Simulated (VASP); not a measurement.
Here is the system:

```
SrSe
1.0
    0.00000     3.07540     3.07540
    3.07540     0.00000     3.07540
    3.07540     3.07540     0.00000
Sr Se
1 1
Direct
  0.00000   0.00000   0.00000
  0.50000   0.50000   0.50000
```

The numbers are results of r2SCAN meta-GGA, VASP's PBE PAW potentials (set 64) (plane waves; VASP 6.6.1), not measurements. Settings: 520 eV cut-off, 7×7×7 Γ-centred mesh, Gaussian smearing of 0.050 eV, potentials Sr_sv Se.

Task: Give the stress tensor in GPa (positive for a compressed cell).

Result: 
```
3.17  0.00  0.00
0.00  3.17  0.00
0.00  0.00  3.17
```
The pressure is its mean diagonal, 3.17 GPa.

The compound is SrSe in the rock salt structure. This cell is one point of a volume scan, at 0.94 of the reference volume.
